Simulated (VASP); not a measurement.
A convergence study with VASP on CdSe (wurtzite): one setting is varied, all else stays as given below, so the limit is that of these other settings. Each run relaxes cell and ions from the cell shown. The basis is that of the starting cell, so low cut-offs carry a Pulay error.

```
CdSe
1.0
    2.15000    -3.72391     0.00000
    2.15000     3.72391     0.00000
    0.00000     0.00000     7.01000
Cd Se
2 2
Direct
  0.66667   0.33333   0.50000
  0.33333   0.66667   0.00000
  0.66667   0.33333   0.87600
  0.33333   0.66667   0.37600
```

The numbers are results of PBE GGA, VASP's PBE PAW potentials (set 64) (plane waves; VASP), not measurements. The tightest run used: 700 eV cut-off, 5×5×3 Γ-centred mesh, Gaussian smearing of 0.050 eV, potentials Cd Se.

| setting | relaxed volume (Å³/atom) | E (eV/atom) | plane waves |
|---|---|---|---|
| ENCUT = 200 | 23.474 | -2.9936 | 730 |
| ENCUT = 250 | 27.677 | -2.7160 | 1032 |
| ENCUT = 300 | 29.805 | -2.7421 | 1339 |
| ENCUT = 350 | 29.765 | -2.7394 | 1713 |
| ENCUT = 400 | 29.657 | -2.7392 | 2055 |

These are the cheaper rows. Estimate the results at ENCUT = 700, and how far the last row shown lies from them.

```csv
quantity,tightest run,last row shown is off by
relaxed volume (Å³/atom),29.910,-0.254
E (eV/atom),-2.7447,0.0055
```

The compound is CdSe in the wurtzite structure.
